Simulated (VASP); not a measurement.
Level of theory: PBE GGA, VASP's PBE PAW potentials (set 64) (plane waves; VASP 6.6.1).

VASP ran on this input.

**POSCAR**
```
Rb
1
   -2.8713500000     2.8833540000     2.8512290000
    2.8713500000    -2.8833540000     2.8512290000
    2.8713500000     2.8833540000    -2.8512290000
Rb
1
Direct
  0.0000000000   0.0000000000   0.0000000000
```

**KPOINTS**
```
Automatic
0
gamma
 8 8 8
```

INCAR:
```
# general
SYSTEM  = Rb
PREC    = Accurate
ENCUT   = 400   # plane-wave cut-off (eV)
LREAL   = .False.
LASPH   = .True.

# electronic loop
EDIFF   = 1E-6   # SCF stop (eV)
NELM    = 100   # most electronic steps
ALGO    = Normal   # blocked Davidson
LMAXMIX = 4   # l cut-off of mixed one-centre charges

# smearing
ISMEAR  = 1   # Methfessel-Paxton
SIGMA   = 0.1

# functional
GGA     = PE   # PBE

# ions
ISIF    = 2

# output
LWAVE   = .False.
LCHARG  = .False.
```

POTCAR, in this order: Rb_sv (PBE.64 set). Program: vasp_std.

Problem. Predict the energy per atom (σ→0), band gap (on the k-mesh).

Solution. 
```json
{
 "energy per atom (σ→0)": "-0.928 eV/atom",
 "band gap (on the k-mesh)": "none (metal, semimetal or under 0.01 eV)"
}
```

**OSZICAR**
```
...
DAV:   4    -0.926592957407E+00   -0.50131E-01   -0.49907E-01  2328   0.465E+00
DAV:   5    -0.926914202569E+00   -0.32125E-03   -0.32124E-03  2440   0.287E-01    0.111E+00
DAV:   6    -0.927670028224E+00   -0.75583E-03   -0.16975E-03  2376   0.282E-01    0.666E-01
DAV:   7    -0.928682372295E+00   -0.10123E-02   -0.32280E-03  1928   0.387E-01    0.434E-02
DAV:   8    -0.928803457153E+00   -0.12108E-03   -0.12668E-04  2200   0.105E-01    0.149E-02
DAV:   9    -0.928810813208E+00   -0.73561E-05   -0.60803E-06  2504   0.209E-02    0.464E-03
DAV:  10    -0.928810523740E+00    0.28947E-06   -0.22616E-06  2120   0.961E-03
   1 F= -.92881052E+00 E0= -.92833558E+00  d E =-.142482E-02
```

The crystal is bcc Rb with its cell slightly strained to body-centred orthorhombic (Immm). The cell was not relaxed at this level.
